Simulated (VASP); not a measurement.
Input of a VASP 6.6.1 run:

INCAR

```
SYSTEM = B10P11
PREC = Accurate
ENCUT = 520
EDIFF = 1E-7
ISMEAR = -1
SIGMA = 0.05
LREAL = Auto
LASPH = .True.
NELM = 100
ALGO = Normal
ISIF = 2
LWAVE = .False.
LCHARG = .False.
GGA = PE
NBANDS = 58
ISYM = 0
```

The input KPOINTS:

```
Automatic mesh
0
Gamma
  1 1 1
  0.25 0.25 0.25
```

File POSCAR:

```
B10P11
1.0
    6.7375240000     -0.0512470000     -0.0676870000
   -0.0512470000      6.6043020000     -0.1135400000
   -0.0676870000     -0.1135400000      6.5427870000
B P
10 11
Direct
    0.4641518377      0.0181618804      0.3599273743
    0.4175906787     -0.0132791760      0.6221687704
    0.5700471359      0.5058187056      0.2041243947
    0.3620502790      0.8482356546      0.8273510621
    0.5477607342      0.2839121341      0.3450359403
    0.3887921673      0.5598466131      0.3604251766
    0.5886146749      0.7706865229      0.2804545386
    0.0792093872      0.7647747792      0.4372587667
    0.3002883495      0.1123632620      0.7971203009
    0.2852448172      0.6964522326      0.6092560483
    0.7008593484      0.0311253521      0.6672123117
    0.1237427515      0.5516176435      0.2165409699
    0.6044084042      0.8055432809      0.9980269839
    0.6416486507      0.4761977111      0.9260342359
    0.7585016209      0.0867833663      1.0047791687
    0.3660348492      0.3964504783      0.6833318566
    0.7750684509      0.3373498679      0.5266908066
    0.1078147880      0.9667564116      0.9467158540
    0.7987152228      0.7638888232      0.4916745073
    0.0813075069      0.3037995618      0.4277108308
    0.1871944056      1.0142093181      0.2976437952
```

Potentials or basis: VASP PAW PBE potentials, release 64 (B, P).

Launch:

```sh
$ cat potpaw_PBE.64/B/POTCAR potpaw_PBE.64/P/POTCAR > POTCAR
$ mpirun -np 1 vasp_std > vasp.out
```

(1) Predict the pressure.

(2) Predict the largest force.

Results:

(1) -2.1 GPa.

(2) 1.908 eV/Å.

Caveat: the k points lie up to 0.96 Å⁻¹ apart, too coarse for converged energies and pressures of a metal; the atoms stand as in a frame of molecular dynamics.

Run time: the PBE single point behind this (21 atoms in its input) took 25 s of wall time on one MPI rank of Intel Xeon 6975P-C (Granite Rapids). The host was shared with other jobs.
